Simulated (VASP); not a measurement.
# Input and output of a VASP PBE single-point calculation on BeI2 (1T (CdI2) bulk)

INCAR

```
GGA = PE
IBRION = -1
ENCUT = 520
ISMEAR = -1
EDIFF = 1E-7
NBANDS = 15
LCHARG = .FALSE.
NSW = 0
ISIF = 2
LASPH = .TRUE.
LREAL = .FALSE.
NELM = 120
LWAVE = .FALSE.
SIGMA = 0.02
PREC = Accurate
```

KPOINTS

```
KPOINTS created by Atomic Simulation Environment
0
Gamma
12 12 4
0 0 0
```

KPOINTS_OPT

```
special points
9
Reciprocal
0.0000000000 0.0000000000 0.0000000000 1
0.5000000000 0.0000000000 0.0000000000 1
0.3333333333 0.3333333333 0.0000000000 1
0.0000000000 0.0000000000 0.5000000000 1
0.5000000000 0.0000000000 0.5000000000 1
0.3333333333 0.3333333333 0.5000000000 1
0.1500000000 0.0000000000 0.0000000000 1
0.5000000000 0.0000000000 0.3000000000 1
0.5000000000 0.0000000000 0.2000000000 1
```

POSCAR

```
Be I
 1.0000000000000000
     3.8330708242794675    0.0000000000291759    0.0000000000000000
    -1.9165354121650009    3.3195367083163894   -0.0000000000000000
     0.0000000000000000    0.0000000000000000    6.6576119094654551
 Be  I
   1   2
Cartesian
  0.0000000000000000 -0.0000000000000000 -0.0000000000000000
 -0.0000000000168447  2.2130244722206514  1.5151516696122465
  1.9165354121313112  1.1065122361249138  5.1424602398532091
```

VASP ran with the recommended PBE PAW datasets (16 valence electrons in the cell).

Command

```
mpirun -np 1 vasp_std
```

From OUTCAR

```
k-points           NKPTS =     69   k-points in BZ     NKDIM =     69   number of bands    NBANDS=     15

   NELECT =      16.0000    total number of electrons

   dimension x,y,z NGX =    30 NGY =   30 NGZ =   50
   dimension x,y,z NGXF=    60 NGYF=   60 NGZF=  100

  energy-cutoff  :      520.00
  volume of cell :       84.71
      direct lattice vectors                 reciprocal lattice vectors
     3.833070824  0.000000000  0.000000000     0.260887431  0.150623428  0.000000000
    -1.916535412  3.319536708  0.000000000    -0.000000000  0.301246857  0.000000000
     0.000000000  0.000000000  6.657611909     0.000000000  0.000000000  0.150204009

 k-points in reciprocal lattice and weights: KPOINTS created by Atomic Simulation Env
   0.00000000  0.00000000  0.00000000       0.002
   0.08333333 -0.00000000  0.00000000       0.010
   0.16666667 -0.00000000  0.00000000       0.010
   0.25000000  0.00000000  0.00000000       0.010
   0.33333333 -0.00000000  0.00000000       0.010
   0.41666667  0.00000000  0.00000000       0.010
   0.50000000  0.00000000  0.00000000       0.005
   0.08333333  0.08333333  0.00000000       0.010
   ...

 E-fermi :   4.4338

 k-point     1 :       0.0000    0.0000    0.0000
  band No.  band energies     occupation
      1      -9.2638      2.00000
      2      -8.1521      2.00000
      3      -0.7028      2.00000
      4       3.6512      2.00000
      5       3.6512      2.00000
      6       3.6772      2.00000
      7       3.7457      2.00000
      8       3.7457      2.00000
      9       7.6944      0.00000
     10       8.0042      0.00000
     11       8.6651      0.00000
     12       8.6651      0.00000
     13      11.2798      0.00000
     14      12.8013      0.00000
     15      12.8013      0.00000

 k-point     2 :       0.0833   -0.0000    0.0000
  band No.  band energies     occupation
      1      -9.2067      2.00000
      2      -8.1128      2.00000
      3      -0.6428      2.00000
      4       2.9694      2.00000
      5       3.3081      2.00000
      6       3.5364      2.00000
      7       3.6752      2.00000
      8       3.9269      2.00000
      9       8.0569      0.00000
     10       8.2863      0.00000
     11       8.6264      0.00000
     12       8.7882      0.00000
     13      11.4683      0.00000
     14      12.0183      0.00000
     15      12.9551      0.00000

 k-point     3 :       0.1667   -0.0000    0.0000
  band No.  band energies     occupation
      1      -9.0410      2.00000
      2      -8.0042      2.00000
      3      -0.4756      2.00000
      4       1.8614      2.00000
      5       2.7575      2.00000
      6       2.8607      2.00000
      7       3.6452      2.00000
      8       3.9521      2.00000
      9       7.8578      0.00000
     10       8.7006      0.00000
     11       9.0841      0.00000
     12       9.3802      0.00000
     13      11.2852      0.00000
     14      11.8608      0.00000
     15      12.7092      0.00000

 k-point     4 :       0.2500    0.0000    0.0000
  band No.  band energies     occupation
      1      -8.7860      2.00000
      2      -7.8562      2.00000
      3      -0.2681      2.00000
      4       0.8040      2.00000
      5       1.8790      2.00000
      6       2.4409      2.00000
      7       3.5408      2.00000
      8       3.8411      2.00000
      9       7.3211      0.00000
     10       8.8678      0.00000
     11       9.3658      0.00000
     12       9.8576      0.00000
     13      10.8668      0.00000
     14      12.4101      0.00000
     15      12.8564      0.00000

 k-point     5 :       0.3333   -0.0000    0.0000
  band No.  band energies     occupation
      1      -8.4799      2.00000
      2      -7.7196      2.00000
      3      -0.3832      2.00000
      4       0.1965      2.00000
      5       1.2658      2.00000
      6       2.1091      2.00000
      7       3.3119      2.00000
      8       3.6893      2.00000
      9       6.8780      0.00000
     10       8.6465      0.00000
     11       9.5005      0.00000
     12       9.7702      0.00000
     13      10.8913      0.00000
     14      12.7280      0.00000
     15      13.5053      0.00000

 k-point     6 :       0.4167    0.0000    0.0000
  band No.  band energies     occupation
      1      -8.1935      2.00000
      2      -7.6518      2.00000
      3      -0.8499      2.00000
      4      -0.0589      2.00000
      5       1.2276      2.00000
      6       1.8989      2.00000
      7       2.9940      2.00000
      8       3.5711      2.00000
      9       6.6057      0.00000
     10       8.4248      0.00000
     11       9.5250      0.00000
     12       9.6067      0.00000
     13      10.9403      0.00000
     14      13.0403      0.00000
     15      14.1009      0.00000

 k-point     7 :       0.5000    0.0000    0.0000
  band No.  band energies     occupation
      1      -8.0581      2.00000
      2      -7.6500      2.00000
      3      -1.0358      2.00000
      4      -0.2020      2.00000
      5       1.3477      2.00000
      6       1.8271      2.00000
      7       2.8128      2.00000
      8       3.5275      2.00000
      9       6.5168      0.00000
     10       8.3424      0.00000
     11       9.5223      0.00000
     12       9.5571      0.00000
     13      10.9238      0.00000
     14      13.5959      0.00000
     15      13.6532      0.00000

 k-point     8 :       0.0833    0.0833    0.0000
  band No.  band energies     occupation
      1      -9.0952      2.00000
      2      -8.0388      2.00000
      3      -0.5288      2.00000
      4       2.3728      2.00000
      5       2.4569      2.00000
      6       3.5563      2.00000
      7       3.5638      2.00000
      8       3.7805      2.00000
      9       8.1862      0.00000
     10       8.6218      0.00000
     11       8.7082      0.00000
     12       9.2317      0.00000
     13      11.5389      0.00000
     14      11.7076      0.00000
     15      12.7838      0.00000

 k-point     9 :       0.1667    0.0833    0.0000
  band No.  band energies     occupation
      1      -8.8843      2.00000
      2      -7.9099      2.00000
      3      -0.3339      2.00000
      4       1.3194      2.00000
      5       1.8273      2.00000
      6       2.9066      2.00000
      7       3.4584      2.00000
      8       3.7599      2.00000
      9       7.7914      0.00000
     10       8.9535      0.00000
     11       9.2000      0.00000
     12       9.6823      0.00000
     13      11.1206      0.00000
     14      11.7826      0.00000
     15      12.7639      0.00000

 k-point    10 :       0.2500    0.0833    0.0000
  band No.  band energies     occupation
      1      -8.6014      2.00000
      2      -7.7662      2.00000
      3      -0.2236      2.00000
      4       0.4487      2.00000
      5       1.3090      2.00000
      6       2.2704      2.00000
      7       3.2754      2.00000
      8       3.6297      2.00000
      9       7.3186      0.00000
     10       9.1058      0.00000
     11       9.2390      0.00000
     12       9.9709      0.00000
     13      10.8803      0.00000
     14      12.2847      0.00000
     15      12.8583      0.00000

 k-point    11 :       0.3333    0.0833    0.0000
  band No.  band energies     occupation
      1      -8.2980      2.00000
      2      -7.6645      2.00000
      3      -0.6058      2.00000
      4       0.1023      2.00000
      5       1.1456      2.00000
      6       1.8349      2.00000
      7       3.0622      2.00000
      8       3.4093      2.00000
      9       6.9612      0.00000
     10       8.8985      0.00000
     11       9.2387      0.00000
     12       9.9661      0.00000
     13      10.9947      0.00000
     14      12.8678      0.00000
     15      13.3297      0.00000

 k-point    12 :       0.4167    0.0833    0.0000
  band No.  band energies     occupation
      1      -8.0678      2.00000
      2      -7.6429      2.00000
      3      -0.9526      2.00000
      4      -0.1129      2.00000
      5       1.3243      2.00000
      6       1.6030      2.00000
      7       2.8605      2.00000
      8       3.2445      2.00000
      9       6.7817      0.00000
     10       8.7723      0.00000
     11       9.1313      0.00000
     12      10.0577      0.00000
     13      10.9491      0.00000
     14      13.3307      0.00000
     15      13.8863      0.00000

 k-point    13 :       0.1667    0.1667    0.0000
  band No.  band energies     occupation
      1      -8.6439      2.00000
      2      -7.7841      2.00000
      3      -0.1952      2.00000
      4       0.8450      2.00000
      5       0.9924      2.00000
      6       2.7160      2.00000
      7       2.8011      2.00000
      8       3.6385      2.00000
      9       7.7574      0.00000
     10       8.9206      0.00000
     11       9.7402      0.00000
     12       9.9199      0.00000
     13      11.1138      0.00000
     14      11.2796      0.00000
     15      13.0496      0.00000

 ...

  Total        0.3116857      0.3116857      0.4841911      0.0000000      0.0000000      0.0000000
  in kB        5.8950118      5.8950118      9.1576618      0.0000000      0.0000000      0.0000000
  external PRESSURE =       6.9825618 kB  Pullay stress =       0.0000000 kB

 POSITION                                       TOTAL-FORCE (eV/Angst)
 -----------------------------------------------------------------------------------
      0.00000      0.00000      0.00000        -0.000000      0.000000      0.000000
     -0.00000      2.21302      1.51515         0.000000      0.000000     -0.094031
      1.91654      1.10651      5.14246        -0.000000     -0.000000      0.094031
 -----------------------------------------------------------------------------------
    total drift:                               -0.000000      0.000000     -0.000000

  FREE ENERGIE OF THE ION-ELECTRON SYSTEM (eV)
  ---------------------------------------------------
  free  energy   TOTEN  =        -7.6525517818 eV

  energy  without entropy=       -7.6525517818  energy(sigma->0) =       -7.65255178
```

- gap between bands v and c: 2.42 eV
- least direct gap: 2.97 eV
- pressure: 0.7 GPa
- largest force: 0.09 eV/Å

Band v is the last that the valence electrons fill when counted band by band, and c is the next.

The run took about 76 s on one core of a shared host (Intel Xeon Platinum 8488C) and held 0.27 GiB at most.
